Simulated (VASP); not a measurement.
# Cs3GaF6 (Fm-3m) in VASP: further runs

The runs below take Cs3GaF6 through single point, relaxation of cell and atoms, with PBEsol.

Everything below comes from runs of VASP 6.6.1. Logs are shortened: lines on timing, memory, paths and dates and some standing lists are left out, and cuts for length are marked.

## (1) The cell of the first run

The structure is cubic, space group Fm-3m (No. 225). Conventional cell: a = 9.031 Å, b = 9.031 Å, c = 9.031 Å, α = 90.00°, β = 90.00°, γ = 90.00°. Within 4.2 Å of Cs (site symmetry -43m) lie 12 F at 3.22 Å and 4 Cs at 3.91 Å and 4 Ga at 3.91 Å. Within 3.5 Å of Cs (site symmetry m-3m) lie 6 F at 2.64 Å. Within 2.5 Å of Ga (site symmetry m-3m) lie 6 F at 1.88 Å. F (site symmetry 4mm) has 1 Ga at 1.88 Å within 2.5 Å.

## (2) Single point, PBEsol

The input, INCAR:

```
SYSTEM = Cs3GaF6
PREC = Accurate ; ENCUT = 520
EDIFF = 1E-6 ; ISMEAR = 1
SIGMA = 0.0215 ; LREAL = .FALSE.
LASPH = .TRUE. ; NELM = 100
ALGO = Normal ; ISIF = 2
LWAVE = .FALSE. ; LCHARG = .FALSE.
GGA = PS ; NBANDS = 52
```

The input, KPOINTS:

```
regular mesh
0
G
  5 5 5
  0 0 0
```

The input, POSCAR:

```
Cs3GaF6
1.0
    0.0000000000      4.5155817161      4.5155817161
    4.5155817161      0.0000000000      4.5155817161
    4.5155817161      4.5155817161      0.0000000000
Cs Ga F
3 1 6
Direct
    0.2500000000      0.2500000000      0.2500000000
    0.7500000000      0.7500000000      0.7500000000
    0.0000000000      0.0000000000      0.0000000000
    0.5000000000      0.5000000000      0.5000000000
    0.7081740322      0.2918259678      0.2918259678
    0.2918259678      0.7081740322      0.2918259678
    0.2918259678      0.7081740322      0.7081740322
    0.7081740322      0.2918259678      0.7081740322
    0.2918259678      0.2918259678      0.7081740322
    0.7081740322      0.7081740322      0.2918259678
```

Potentials or basis: VASP PAW PBE potentials, release 64 (Cs_sv, Ga_d, F).

Run with:

```sh
$ cat potpaw_PBE.64/Cs_sv/POTCAR potpaw_PBE.64/Ga_d/POTCAR potpaw_PBE.64/F/POTCAR > POTCAR
$ mpirun -np 1 vasp_std > vasp.out
```

OUTCAR:

```text
SYSTEM = Cs3GaF6
   PREC = Accurate
   ENCUT = 520
   EDIFF = 1E-6
   ISMEAR = 1
   LREAL = .FALSE.
   LASPH = .TRUE.
   NELM = 100
   ISIF = 2
   GGA = PS

 ion  position               nearest neighbor table
   1  0.250  0.250  0.250-
   2  0.750  0.750  0.750-
   3  0.000  0.000  0.000-
   4  0.500  0.500  0.500-   5 1.88   6 1.88   7 1.88   8 1.88   9 1.88  10 1.88
   5  0.708  0.292  0.292-   4 1.88
   6  0.292  0.708  0.292-   4 1.88
   7  0.292  0.708  0.708-   4 1.88
   8  0.708  0.292  0.708-   4 1.88
   9  0.292  0.292  0.708-   4 1.88
  10  0.708  0.708  0.292-   4 1.88

  LATTYP: Found a face centered cubic cell.
 ALAT       =     9.0311634322

  Lattice vectors:

 A1 = (   0.0000000000,   4.5155817161,   4.5155817161)
 A2 = (   4.5155817161,   0.0000000000,   4.5155817161)
 A3 = (   4.5155817161,   4.5155817161,   0.0000000000)

Analysis of symmetry for initial positions (statically):
=====================================================================
 Subroutine PRICEL returns:
 Original cell was already a primitive cell.

 Routine SETGRP: Setting up the symmetry group for a
 face centered cubic supercell.

 Subroutine GETGRP returns: Found 48 space group operations
 (whereof 48 operations were pure point group operations)
 out of a pool of 48 trial point group operations.

The static configuration has the point symmetry O_h .

Analysis of symmetry for dynamics (positions and initial velocities):
=====================================================================
 Subroutine PRICEL returns:
 Original cell was already a primitive cell.

 Routine SETGRP: Setting up the symmetry group for a
 face centered cubic supercell.

 Subroutine GETGRP returns: Found 48 space group operations
 (whereof 48 operations were pure point group operations)
 out of a pool of 48 trial point group operations.

The dynamic configuration has the point symmetry O_h .

 Subroutine INISYM returns: Found 48 space group operations
 (whereof 48 operations are pure point group operations),
 and found     1 'primitive' translations

----------------------------------------------------------------------------------------

                                     Primitive cell

  volume of cell :     184.1497

  direct lattice vectors                    reciprocal lattice vectors
     0.000000000  4.515581716  4.515581716    -0.110727705  0.110727705  0.110727705
     4.515581716  0.000000000  4.515581716     0.110727705 -0.110727705  0.110727705
     4.515581716  4.515581716  0.000000000     0.110727705  0.110727705 -0.110727705

  length of vectors
     6.385996905  6.385996905  6.385996905     0.191786011  0.191786011  0.191786011

  position of ions in fractional coordinates (direct lattice)
     0.250000000  0.250000000  0.250000000
     0.750000000  0.750000000  0.750000000
     0.000000000  0.000000000  0.000000000
     0.500000000  0.500000000  0.500000000
     0.708174032  0.291825968  0.291825968
     0.291825968  0.708174032  0.291825968
     0.291825968  0.708174032  0.708174032
     0.708174032  0.291825968  0.708174032
     0.291825968  0.291825968  0.708174032
     0.708174032  0.708174032  0.291825968

  ion indices of the primitive-cell ions
   primitive index   ion index
                 1           1
                 2           2
                 3           3
                 4           4
                 5           5
                 6           6
                 7           7
                 8           8
                 9           9
                10          10

----------------------------------------------------------------------------------------

 KPOINTS: regular mesh

Automatic generation of k-mesh.
 Grid dimensions read from file:
 generate k-points for:    5    5    5

 Generating k-lattice:

  Cartesian coordinates                     Fractional coordinates (reciprocal lattice)
    -0.022145541  0.022145541  0.022145541     0.200000000  0.000000000  0.000000000
     0.022145541 -0.022145541  0.022145541     0.000000000  0.200000000  0.000000000
     0.022145541  0.022145541 -0.022145541     0.000000000  0.000000000  0.200000000

  Length of vectors
     0.038357202  0.038357202  0.038357202

  Shift w.r.t. Gamma in fractional coordinates (k-lattice)
     0.000000000  0.000000000  0.000000000

 Subroutine IBZKPT returns following result:
 ===========================================

 Found     10 irreducible k-points:

 Following reciprocal coordinates:
            Coordinates               Weight
  0.000000  0.000000  0.000000      1.000000
  0.200000  0.000000  0.000000      8.000000
  0.400000  0.000000  0.000000      8.000000
  0.200000  0.200000  0.000000      6.000000
  0.400000  0.200000  0.000000     24.000000
 -0.400000  0.200000  0.000000     24.000000
 -0.200000  0.200000  0.000000     12.000000
  0.400000  0.400000  0.000000      6.000000
 -0.400000  0.400000  0.000000     12.000000
 -0.400000  0.400000  0.200000     24.000000
   k-points           NKPTS =     10   k-points in BZ     NKDIM =     10   number of bands    NBANDS=     52
   number of dos      NEDOS =    301   number of ions     NIONS =     10
   total plane-waves  NPLWV = 110592
   dimension x,y,z NGX =    48 NGY =   48 NGZ =   48
   dimension x,y,z NGXF=    96 NGYF=   96 NGZF=   96
   ions per type =               3   1   6
   NGX,Y,Z   is equivalent  to a cutoff of  12.50, 12.50, 12.50 a.u.
   NGXF,Y,Z  is equivalent  to a cutoff of  24.99, 24.99, 24.99 a.u.
 SYSTEM =  Cs3GaF6
   PREC   = accura    normal or accurate (medium, high low for compatibility)
   ISTART =      0    job   : 0-new  1-cont  2-samecut
   ICHARG =      2    charge: 1-file 2-atom 10-const
   ISPIN  =      1    spin polarized calculation?
   LNONCOLLINEAR =      F non collinear calculations
   LSORBIT =      F    spin-orbit coupling
   LASPH  =      T    aspherical Exc in radial PAW
   ENCUT  =  520.0 eV  38.22 Ry    6.18 a.u.  11.87 11.87 11.87*2*pi/ulx,y,z
   NELM   =    100;   NELMIN=  2; NELMDL= -5     # of ELM steps
   EDIFF  = 0.1E-05   stopping-criterion for ELM
   LREAL  =      F    real-space projection
   EDIFFG = 0.1E-04   stopping-criterion for IOM
   NSW    =      0    number of steps for IOM
   IBRION =     -1    ionic relax: 0-MD 1-quasi-New 2-CG
   NFREE  =      0    steps in history (QN), initial steepest desc. (CG)
   ISIF   =      2    stress and relaxation
   ISYM   =      2    0-nonsym 1-usesym 2-fastsym
   POTIM  = 0.5000    time-step for ionic-motion
   TEBEG  =    0.0;   TEEND  =   0.0 temperature during run
   PSTRESS=    0.0 pullay stress
   NELECT =      82.0000    total number of electrons
   NUPDOWN=      -1.0000    fix difference up-down
   EMIN   =  10.00;   EMAX   =-10.00  energy-range for DOS
   EFERMI =   0.00;   METHOD = LEGACY
   ISMEAR =     1;   SIGMA  =   0.02  broadening in eV -4-tet -1-fermi 0-gaus
   EFERMI_NEDOS =   21; number of points for ismear=-14 and -15
   IALGO  =     38    algorithm
   IMIX   =      4    mixing-type and parameters
     AMIX     =   0.40;   BMIX     =  1.00
     AMIX_MAG =   1.60;   BMIX_MAG =  1.00
  volume/ion in A,a.u.               =      18.41       124.27
  Fermi-wavevector in a.u.,A,eV,Ry     =   1.250132  2.362406 21.263581  1.562829
  Thomas-Fermi vector in A             =   2.384140
   LORBIT       =      0    0 simple, 1 ext, 2 COOP (PROOUT), +10 PAW based schemes
   GGA     = PS    functional components
   LHFCALC =     F    Hartree Fock is set to
   AEXX    =    0.0000 exact exchange contribution
   IVDW    =     0    specifies the selected vdW correction
   LEPSILON=     F    determine dielectric tensor
   LRPA    =     F    only Hartree local field effects (RPA)
 non-spin polarized calculation
 Methfessel and Paxton  Order N= 1 SIGMA  =   0.02
  energy-cutoff  :      520.00
  volume of cell :      184.15
 maximum number of plane-waves:      4974
   NGX = 23   NGY = 23   NGZ = 23

 number of electron      82.0000091 magnetization

 Free energy of the ion-electron system (eV)
  ---------------------------------------------------
  ext. energy  EPLUGINS =         0.00000000
  ---------------------------------------------------
  free energy    TOTEN  =       -45.53552488 eV

  energy without entropy =      -45.53586915  energy(sigma->0) =      -45.53563964

 E-fermi :  -0.9280     XC(G=0):  -9.6377

 val. band max:       -0.9451658318   @ k =  -0.4000   0.2000   0.0000
 cond. band min:       5.3984210569   @ k =   0.0000   0.0000   0.0000
 fundamental gap:      6.3435868886
 Fermi energy:        -0.9279641867

 k-point     1 :       0.0000    0.0000    0.0000
  band No.  band energies     occupation
      1     -21.5961      2.00000
      2     -20.8695      2.00000
      3     -20.8695      2.00000
      4     -20.8695      2.00000
      5     -20.7598      2.00000
      6     -20.7598      2.00000
[... 44 lines left out ...]
     51       9.1259      0.00000
     52      10.9867      0.00000

 k-point     2 :       0.2000    0.0000    0.0000
  band No.  band energies     occupation
      1     -21.5611      2.00000
      2     -20.9116      2.00000
      3     -20.8650      2.00000
      4     -20.8650      2.00000
      5     -20.7648      2.00000
      6     -20.7648      2.00000
[... 44 lines left out ...]
     51       9.1638      0.00000
     52      10.1001      0.00000

 k-point     3 :       0.4000    0.0000    0.0000
  band No.  band energies     occupation
      1     -21.4928      2.00000
      2     -20.9910      2.00000
      3     -20.8566      2.00000
      4     -20.8566      2.00000
      5     -20.7739      2.00000
      6     -20.7739      2.00000
[... 44 lines left out ...]
     51       9.3614      0.00000
     52       9.4144      0.00000

 k-point     4 :       0.2000    0.2000    0.0000
  band No.  band energies     occupation
      1     -21.5513      2.00000
      2     -20.9029      2.00000
      3     -20.8710      2.00000
      4     -20.8710      2.00000
      5     -20.7785      2.00000
      6     -20.7590      2.00000
[... 44 lines left out ...]
     51       9.1671      0.00000
     52       9.7077      0.00000

 k-point     5 :       0.4000    0.2000    0.0000
  band No.  band energies     occupation
      1     -21.4975      2.00000
      2     -20.9547      2.00000
      3     -20.8671      2.00000
      4     -20.8652      2.00000
      5     -20.7953      2.00000
      6     -20.7637      2.00000
[... 44 lines left out ...]
     51       9.3532      0.00000
     52       9.5997      0.00000

 k-point     6 :      -0.4000    0.2000    0.0000
  band No.  band energies     occupation
      1     -21.4713      2.00000
      2     -20.9858      2.00000
      3     -20.8721      2.00000
      4     -20.8576      2.00000
      5     -20.7878      2.00000
      6     -20.7733      2.00000
[... 44 lines left out ...]
     51       9.0852      0.00000
     52       9.2841      0.00000

 k-point     7 :      -0.2000    0.2000    0.0000
  band No.  band energies     occupation
      1     -21.5159      2.00000
      2     -20.9492      2.00000
      3     -20.8750      2.00000
      4     -20.8561      2.00000
      5     -20.7745      2.00000
      6     -20.7707      2.00000
[... 44 lines left out ...]
     51       9.2548      0.00000
     52       9.3584      0.00000

 k-point     8 :       0.4000    0.4000    0.0000
  band No.  band energies     occupation
      1     -21.4787      2.00000
      2     -20.9173      2.00000
      3     -20.8734      2.00000
      4     -20.8734      2.00000
      5     -20.8444      2.00000
      6     -20.7578      2.00000
[... 44 lines left out ...]
     51       9.5517      0.00000
     52      10.1259      0.00000

 k-point     9 :      -0.4000    0.4000    0.0000
  band No.  band energies     occupation
      1     -21.4623      2.00000
      2     -20.9363      2.00000
      3     -20.8935      2.00000
      4     -20.8685      2.00000
      5     -20.8248      2.00000
      6     -20.7629      2.00000
[... 44 lines left out ...]
     51       9.7315      0.00000
     52       9.9196      0.00000

 k-point    10 :      -0.4000    0.4000    0.2000
  band No.  band energies     occupation
      1     -21.4660      2.00000
      2     -20.9559      2.00000
      3     -20.8812      2.00000
      4     -20.8733      2.00000
      5     -20.8041      2.00000
      6     -20.7680      2.00000
[... 44 lines left out ...]
     51       9.2840      0.00000
     52       9.7545      0.00000

------------------------ aborting loop because EDIFF is reached ----------------------------------------

  FORCE on cell =-STRESS in cart. coord.  units (eV):
  Direction    XX          YY          ZZ          XY          YZ          ZX
  --------------------------------------------------------------------------------------
  -------------------------------------------------------------------------------------
  Total        5.9891604      5.9891604      5.9891604     -0.0000000      0.0000000      0.0000000
  in kB       52.1081210     52.1081210     52.1081210     -0.0000000      0.0000000      0.0000000
  external PRESSURE =      52.1081210 kB  Pullay stress =       0.0000000 kB

 VOLUME and BASIS-vectors are now :
 -----------------------------------------------------------------------------
  energy-cutoff  :      520.00
  volume of cell :      184.15
      direct lattice vectors                 reciprocal lattice vectors
     0.000000000  4.515581716  4.515581716    -0.110727705  0.110727705  0.110727705
     4.515581716  0.000000000  4.515581716     0.110727705 -0.110727705  0.110727705
     4.515581716  4.515581716  0.000000000     0.110727705  0.110727705 -0.110727705

 POSITION                                       TOTAL-FORCE (eV/Angst)
 -----------------------------------------------------------------------------------
      2.25779      2.25779      2.25779         0.000000      0.000000      0.000000
      6.77337      6.77337      6.77337        -0.000000     -0.000000     -0.000000
      0.00000      0.00000      0.00000         0.000000     -0.000000     -0.000000
      4.51558      4.51558      4.51558         0.000000     -0.000000      0.000000
      2.63553      4.51558      4.51558        -0.062993     -0.000000      0.000000
      4.51558      2.63553      4.51558         0.000000     -0.062993      0.000000
      6.39564      4.51558      4.51558         0.062993     -0.000000      0.000000
      4.51558      6.39564      4.51558         0.000000      0.062993      0.000000
      4.51558      4.51558      2.63553         0.000000     -0.000000     -0.062993
      4.51558      4.51558      6.39564         0.000000     -0.000000      0.062993
 -----------------------------------------------------------------------------------
    total drift:                                0.000000      0.000000      0.000000

  FREE ENERGIE OF THE ION-ELECTRON SYSTEM (eV)
  ---------------------------------------------------
  free  energy   TOTEN  =       -45.5355248799 eV

  energy  without entropy=      -45.5358691462  energy(sigma->0) =      -45.53563964
```

Wall time 3.6 min (1 thread of Intel Xeon 8259CL, shared host); peak memory 0.36 GiB.

Results:

```yaml
Free_energy: -45.5355 eV
Pressure: 5.2 GPa
Largest_force: 0.063 eV/Å
Band_gap_on_the_k_mesh: 6.34 eV (least direct gap 6.77 eV)
```

Forces in eV/Å, atoms in the order of the input:
```
Cs   0.000  0.000  0.000
Cs   0.000  0.000  0.000
Cs   0.000  0.000  0.000
Ga   0.000  0.000  0.000
F   -0.063  0.000  0.000
F    0.000 -0.063  0.000
F    0.063  0.000  0.000
F    0.000  0.063  0.000
F    0.000  0.000 -0.063
F    0.000  0.000  0.063
```

Levels at points of the mesh, in eV from the valence-band top:
```csv
k point,band 39,band 40,band 41,band 42,band 43,band 44
"(0.00, 0.00, 0.00)",-0.42,-0.42,-0.42,6.34,7.50,7.50
```

Caveat: the cell stands under pressure; the PAW data sets were made with another functional, which shifts forces and pressure a little; spin-orbit coupling is left out, which moves the levels of the heavy elements; an odd mesh through Γ misses points on the zone boundary, where band edges can lie.

[end of part 1 of 2]
